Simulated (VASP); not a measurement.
Given:

```
Os
1.0
    1.37757    -2.38602     0.00000
    1.37757     2.38602     0.00000
    0.00000     0.00000     4.34116
Os
2
Direct
  0.33333   0.66667   0.25000
  0.66667   0.33333   0.75000
```

Computed with PBE GGA, VASP's PBE PAW potentials (set 64) (plane waves; VASP). Settings: 480 eV cut-off, 18×18×10 Γ-centred mesh, first-order Methfessel-Paxton smearing of 0.10 eV, potentials Os.

Each row applies one change to this cell, which was relaxed at other settings and keeps the small stress of the first row; at a fixed cut-off the stress holds a Pulay part, so it need not integrate to ΔE exactly. Stress is in GPa, positive when the cell is compressed.

```
change                                    ΔE (meV/atom)     σxx     σyy     σzz  largest shear component, with its sign (GPa)  largest force (eV/Å)
----------------------------------------  -------------  ------  ------  ------  --------------------------------------------  --------------------
none                                                0.0   -0.49   -0.49    1.33                                          0.00                 0.000
biaxial strain of +0.5 % in the xy plane            2.5   -5.05   -5.05   -1.06                                          0.00                 0.000
biaxial strain of -0.5 % in the xy plane            1.8    4.41    4.41    3.77                                          0.00                 0.000
biaxial strain of +1.0 % in the xy plane            [?]     [?]     [?]     [?]                                           [?]                   [?]
biaxial strain of -1.0 % in the xy plane            8.0    9.64    9.64    6.29                                          0.00                 0.000
biaxial strain of +1.5 % in the xy plane           19.1  -13.24  -13.24   -5.76                                          0.00                 0.000
biaxial strain of -1.5 % in the xy plane           19.0   15.22   15.22    8.91                                          0.00                 0.000
biaxial strain of +2.0 % in the xy plane           32.7  -16.93  -16.93   -7.99                                          0.00                 0.000
biaxial strain of -2.0 % in the xy plane           34.9   21.17   21.17   11.63                                          0.00                 0.000
biaxial strain of +2.5 % in the xy plane           49.6  -20.40  -20.40  -10.09                                          0.00                 0.000
biaxial strain of -2.5 % in the xy plane            [?]     [?]     [?]     [?]                                           [?]                   [?]
biaxial strain of +3.0 % in the xy plane           69.6  -23.67  -23.67  -12.03                                          0.00                 0.000
biaxial strain of -3.0 % in the xy plane           82.9   34.30   34.30   17.25                                          0.00                 0.000
```

**Question.** Complete the blanks.

**Answer.** 
- biaxial strain of +1.0 % in the xy plane, ΔE (meV/atom): 8.9
- biaxial strain of +1.0 % in the xy plane, σxx: -9.29
- biaxial strain of +1.0 % in the xy plane, σyy: -9.29
- biaxial strain of +1.0 % in the xy plane, σzz: -3.43
- biaxial strain of +1.0 % in the xy plane, largest shear component, with its sign (GPa): 0.00
- biaxial strain of +1.0 % in the xy plane, largest force (eV/Å): 0.000
- biaxial strain of -2.5 % in the xy plane, ΔE (meV/atom): 56.1
- biaxial strain of -2.5 % in the xy plane, σxx: 27.51
- biaxial strain of -2.5 % in the xy plane, σyy: 27.51
- biaxial strain of -2.5 % in the xy plane, σzz: 14.43
- biaxial strain of -2.5 % in the xy plane, largest shear component, with its sign (GPa): 0.00
- biaxial strain of -2.5 % in the xy plane, largest force (eV/Å): 0.000

Failed runs are left out, and for metals the shear rows, which the mesh's noise covers.

The compound is Os in the hcp structure.
